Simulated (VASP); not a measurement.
OSZICAR of a VASP run on O48Si23:

### OSZICAR
```
...
RMM:   3    -0.549882290831E+03   -0.88319E-04   -0.14434E-03   929   0.927E-02    0.809E-02
RMM:   4    -0.549882271523E+03    0.19307E-04   -0.26980E-04   943   0.348E-02    0.419E-02
RMM:   5    -0.549882263226E+03    0.82976E-05   -0.13755E-04   917   0.249E-02    0.559E-02
RMM:   6    -0.549882247071E+03    0.16155E-04   -0.41651E-05   707   0.136E-02    0.146E-02
RMM:   7    -0.549882249513E+03   -0.24424E-05   -0.68106E-06   548   0.578E-03
  56 F= -.54988225E+03 E0= -.54988225E+03  d E =-.168713E-02  mag=     3.0000
       N       E                     dE             d eps       ncg     rms          rms(c)
DAV:   1    -0.549881014856E+03    0.12322E-02   -0.13545E+00   928   0.285E+00    0.223E-01
RMM:   2    -0.549883284746E+03   -0.22699E-02   -0.24903E-02   928   0.371E-01    0.107E-01
RMM:   3    -0.549883451845E+03   -0.16710E-03   -0.20785E-03   928   0.113E-01    0.693E-02
RMM:   4    -0.549883431549E+03    0.20296E-04   -0.40219E-04   936   0.428E-02    0.424E-02
RMM:   5    -0.549883420590E+03    0.10959E-04   -0.16665E-04   928   0.284E-02    0.427E-02
RMM:   6    -0.549883414227E+03    0.63626E-05   -0.44912E-05   711   0.137E-02
  57 F= -.54988341E+03 E0= -.54988341E+03  d E =-.116471E-02  mag=     3.0000
       N       E                     dE             d eps       ncg     rms          rms(c)
DAV:   1    -0.549883119515E+03    0.30107E-03   -0.21277E-01   992   0.113E+00    0.900E-02
RMM:   2    -0.549883481970E+03   -0.36245E-03   -0.39626E-03   928   0.148E-01    0.444E-02
RMM:   3    -0.549883511005E+03   -0.29035E-04   -0.33687E-04   928   0.452E-02    0.304E-02
RMM:   4    -0.549883509226E+03    0.17790E-05   -0.67642E-05   805   0.170E-02
  58 F= -.54988351E+03 E0= -.54988351E+03  d E =-.125971E-02  mag=     3.0000
       N       E                     dE             d eps       ncg     rms          rms(c)
DAV:   1    -0.549882359691E+03    0.11513E-02   -0.11405E+00   944   0.262E+00    0.210E-01
RMM:   2    -0.549884230578E+03   -0.18709E-02   -0.20685E-02   928   0.339E-01    0.944E-02
RMM:   3    -0.549884339007E+03   -0.10843E-03   -0.17451E-03   929   0.103E-01    0.608E-02
RMM:   4    -0.549884321229E+03    0.17779E-04   -0.35372E-04   935   0.403E-02    0.361E-02
RMM:   5    -0.549884316150E+03    0.50787E-05   -0.12245E-04   921   0.244E-02    0.345E-02
RMM:   6    -0.549884312241E+03    0.39086E-05   -0.35150E-05   668   0.118E-02
  59 F= -.54988431E+03 E0= -.54988431E+03  d E =-.803015E-03  mag=     3.0000
       N       E                     dE             d eps       ncg     rms          rms(c)
DAV:   1    -0.549884273780E+03    0.42370E-04   -0.28565E-02  1104   0.415E-01    0.351E-02
RMM:   2    -0.549884323406E+03   -0.49625E-04   -0.53906E-04   928   0.545E-02    0.180E-02
RMM:   3    -0.549884327151E+03   -0.37455E-05   -0.47862E-05   740   0.168E-02    0.135E-02
RMM:   4    -0.549884326890E+03    0.26154E-06   -0.90573E-06   543   0.627E-03
  60 F= -.54988433E+03 E0= -.54988433E+03  d E =-.817663E-03  mag=     3.0000
       N       E                     dE             d eps       ncg     rms          rms(c)
DAV:   1    -0.549883568923E+03    0.75823E-03   -0.86394E-01   944   0.228E+00    0.200E-01
RMM:   2    -0.549885030409E+03   -0.14615E-02   -0.16203E-02   928   0.300E-01    0.113E-01
RMM:   3    -0.549885123589E+03   -0.93180E-04   -0.14413E-03   930   0.925E-02    0.783E-02
RMM:   4    -0.549885105328E+03    0.18260E-04   -0.27773E-04   945   0.350E-02    0.401E-02
RMM:   5    -0.549885091393E+03    0.13935E-04   -0.12704E-04   921   0.244E-02    0.461E-02
RMM:   6    -0.549885082520E+03    0.88732E-05   -0.37173E-05   680   0.129E-02
  61 F= -.54988508E+03 E0= -.54988508E+03  d E =-.755631E-03  mag=     3.0000
       N       E                     dE             d eps       ncg     rms          rms(c)
DAV:   1    -0.549884851622E+03    0.23977E-03   -0.16187E-01   960   0.989E-01    0.869E-02
RMM:   2    -0.549885131794E+03   -0.28017E-03   -0.30787E-03   928   0.130E-01    0.463E-02
RMM:   3    -0.549885151470E+03   -0.19676E-04   -0.27190E-04   930   0.402E-02    0.355E-02
RMM:   4    -0.549885149115E+03    0.23553E-05   -0.55084E-05   754   0.152E-02
  62 F= -.54988515E+03 E0= -.54988515E+03  d E =-.822225E-03  mag=     3.0000
       N       E                     dE             d eps       ncg     rms          rms(c)
DAV:   1    -0.549884139051E+03    0.10124E-02   -0.93500E-01   928   0.237E+00    0.205E-01
RMM:   2    -0.549885712940E+03   -0.15739E-02   -0.17520E-02   928   0.310E-01    0.118E-01
RMM:   3    -0.549885827613E+03   -0.11467E-03   -0.15352E-03   928   0.956E-02    0.771E-02
RMM:   4    -0.549885811466E+03    0.16147E-04   -0.29889E-04   944   0.360E-02    0.420E-02
RMM:   5    -0.549885794218E+03    0.17248E-04   -0.11942E-04   920   0.238E-02    0.384E-02
RMM:   6    -0.549885791292E+03    0.29255E-05   -0.43857E-05   721   0.138E-02
  63 F= -.54988579E+03 E0= -.54988579E+03  d E =-.642177E-03  mag=     3.0000
       N       E                     dE             d eps       ncg     rms          rms(c)
DAV:   1    -0.549885724248E+03    0.69969E-04   -0.42223E-02  1088   0.504E-01    0.448E-02
RMM:   2    -0.549885799467E+03   -0.75219E-04   -0.82049E-04   928   0.669E-02    0.235E-02
RMM:   3    -0.549885806121E+03   -0.66537E-05   -0.72180E-05   840   0.206E-02    0.186E-02
RMM:   4    -0.549885805821E+03    0.29933E-06   -0.14136E-05   553   0.768E-03
  64 F= -.54988581E+03 E0= -.54988581E+03  d E =-.656706E-03  mag=     3.0000
       N       E                     dE             d eps       ncg     rms          rms(c)
DAV:   1    -0.549884997665E+03    0.80846E-03   -0.79381E-01   944   0.219E+00    0.181E-01
RMM:   2    -0.549886325174E+03   -0.13275E-02   -0.14652E-02   928   0.285E-01    0.822E-02
RMM:   3    -0.549886399129E+03   -0.73955E-04   -0.12443E-03   930   0.872E-02    0.588E-02
RMM:   4    -0.549886389730E+03    0.93987E-05   -0.25464E-04   938   0.335E-02    0.359E-02
RMM:   5    -0.549886374592E+03    0.15138E-04   -0.96316E-05   903   0.212E-02    0.230E-02
RMM:   6    -0.549886375489E+03   -0.89735E-06   -0.29637E-05   630   0.111E-02
  65 F= -.54988638E+03 E0= -.54988638E+03  d E =-.569668E-03  mag=     3.0000
       N       E                     dE             d eps       ncg     rms          rms(c)
DAV:   1    -0.549886337988E+03    0.36604E-04   -0.28102E-02  1104   0.412E-01    0.359E-02
RMM:   2    -0.549886386368E+03   -0.48380E-04   -0.53328E-04   928   0.543E-02    0.157E-02
RMM:   3    -0.549886389788E+03   -0.34196E-05   -0.46004E-05   722   0.167E-02    0.102E-02
RMM:   4    -0.549886389441E+03    0.34682E-06   -0.88868E-06   543   0.635E-03
  66 F= -.54988639E+03 E0= -.54988639E+03  d E =-.583620E-03  mag=     3.0000
       N       E                     dE             d eps       ncg     rms          rms(c)
DAV:   1    -0.549885984030E+03    0.40576E-03   -0.55699E-01   944   0.183E+00    0.155E-01
RMM:   2    -0.549886933863E+03   -0.94983E-03   -0.10343E-02   928   0.239E-01    0.112E-01
RMM:   3    -0.549886994356E+03   -0.60493E-04   -0.96185E-04   931   0.747E-02    0.561E-02
RMM:   4    -0.549886981256E+03    0.13100E-04   -0.17288E-04   941   0.280E-02    0.335E-02
RMM:   5    -0.549886974448E+03    0.68089E-05   -0.73944E-05   862   0.185E-02
  67 F= -.54988697E+03 E0= -.54988697E+03  d E =-.585007E-03  mag=     3.0000
       N       E                     dE             d eps       ncg     rms          rms(c)
DAV:   1    -0.549886132635E+03    0.84862E-03   -0.54527E-01   928   0.181E+00    0.155E-01
RMM:   2    -0.549887051258E+03   -0.91862E-03   -0.10069E-02   928   0.236E-01    0.109E-01
RMM:   3    -0.549887117202E+03   -0.65944E-04   -0.95468E-04   931   0.742E-02    0.535E-02
RMM:   4    -0.549887105473E+03    0.11729E-04   -0.17377E-04   945   0.279E-02    0.322E-02
RMM:   5    -0.549887101335E+03    0.41382E-05   -0.77079E-05   873   0.189E-02
  68 F= -.54988710E+03 E0= -.54988710E+03  d E =-.711894E-03  mag=     3.0000
       N       E                     dE             d eps       ncg     rms          rms(c)
DAV:   1    -0.549886357590E+03    0.74788E-03   -0.63170E-01   928   0.195E+00    0.149E-01
RMM:   2    -0.549887431715E+03   -0.10741E-02   -0.11520E-02   928   0.252E-01    0.701E-02
RMM:   3    -0.549887510963E+03   -0.79248E-04   -0.97235E-04   928   0.773E-02    0.523E-02
RMM:   4    -0.549887511037E+03   -0.73291E-07   -0.20694E-04   947   0.294E-02    0.335E-02
RMM:   5    -0.549887499754E+03    0.11282E-04   -0.60974E-05   836   0.173E-02    0.183E-02
RMM:   6    -0.549887501957E+03   -0.22030E-05   -0.25152E-05   595   0.105E-02
  69 F= -.54988750E+03 E0= -.54988750E+03  d E =-.400622E-03  mag=     3.0000
       N       E                     dE             d eps       ncg     rms          rms(c)
DAV:   1    -0.549887321401E+03    0.17835E-03   -0.12726E-01   960   0.875E-01    0.679E-02
RMM:   2    -0.549887540970E+03   -0.21957E-03   -0.23530E-03   928   0.114E-01    0.305E-02
RMM:   3    -0.549887558213E+03   -0.17242E-04   -0.19451E-04   929   0.347E-02    0.198E-02
RMM:   4    -0.549887557541E+03    0.67146E-06   -0.40020E-05   675   0.134E-02
  70 F= -.54988756E+03 E0= -.54988756E+03  d E =-.456206E-03  mag=     3.0000
       N       E                     dE             d eps       ncg     rms          rms(c)
DAV:   1    -0.549887607946E+03   -0.49733E-04   -0.20872E-01   944   0.112E+00    0.110E-01
RMM:   2    -0.549887964076E+03   -0.35613E-03   -0.40163E-03   928   0.149E-01    0.561E-02
RMM:   3    -0.549887988114E+03   -0.24038E-04   -0.35759E-04   928   0.466E-02    0.359E-02
RMM:   4    -0.549887983501E+03    0.46123E-05   -0.71926E-05   846   0.180E-02
  71 F= -.54988798E+03 E0= -.54988798E+03  d E =-.425960E-03  mag=     3.0000
```

### Question
Which electronic solver shows in the log?

### Answer
Both blocked Davidson (DAV) and RMM-DIIS (RMM): each ionic step opens with Davidson and goes on with RMM-DIIS, as ALGO = Fast does. The INCAR had ALGO = Fast.

### Question
How was spin treated?

### Answer
Collinear spin (ISPIN = 2): the summary line carries one mag value, 3.00 μB in the cell.

### Question
Can the final energy be trusted as converged?

### Answer
The run converged. It stopped with EDIFF = 1E-5, NELM = 100, NSW = 120 and EDIFFG = -0.03 after 71 ionic steps (PBE GGA, plane waves, VASP's PBE PAW potentials (set 64)).  The cell is charged, with a uniform compensating background. The supercell is sampled at Γ alone, which is coarse: total energies, pressure and levels can be off, energies of defects by several tenths of an eV.

The cell is a supercell with a defect, built from SiO2 (quartz): vac_Si, charge +1. The total moment is imposed (NUPDOWN), so this need not be the lowest spin state.
